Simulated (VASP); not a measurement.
The cell holds one SnSe2 (1T layered) monolayer, with vacuum along c. Ionisation potential and electron affinity count from the cell's own band edges, surface states included.

Data:

```yaml
crystal:
  lattice:
    - [3.80446, 0.00000, 0.00000]
    - [-1.90223, 3.29476, 0.00000]
    - [0.00000, 0.00000, 19.59567]
  atoms:
    - { symbol: Se, position: [0.66667, 0.33333, 0.41893] }
    - { symbol: Se, position: [0.33333, 0.66667, 0.58107] }
    - { symbol: Sn, position: [0.00000, 0.00000, 0.50000] }
```

The numbers are results of PBEsol GGA, VASP's PBE PAW potentials (set 64) (plane waves; VASP), not measurements. Numerical set-up: 400 eV cut-off, 12×12×1 Γ-centred mesh, Gaussian smearing of 0.050 eV, potentials Se Sn_d.

```json
{
 "energy_to_cut_it_from_the_bulk_per_area": "4.5 meV/Å²",
 "ionisation_potential": "5.99 eV",
 "electron_affinity": "5.25 eV"
}
```

The cell is a sheet with vacuum, built from SnSe2 (1T layered). PBEsol leaves out the long-range dispersion that largely holds such layers together, so the energy to cut the sheet from the bulk comes out much too low.
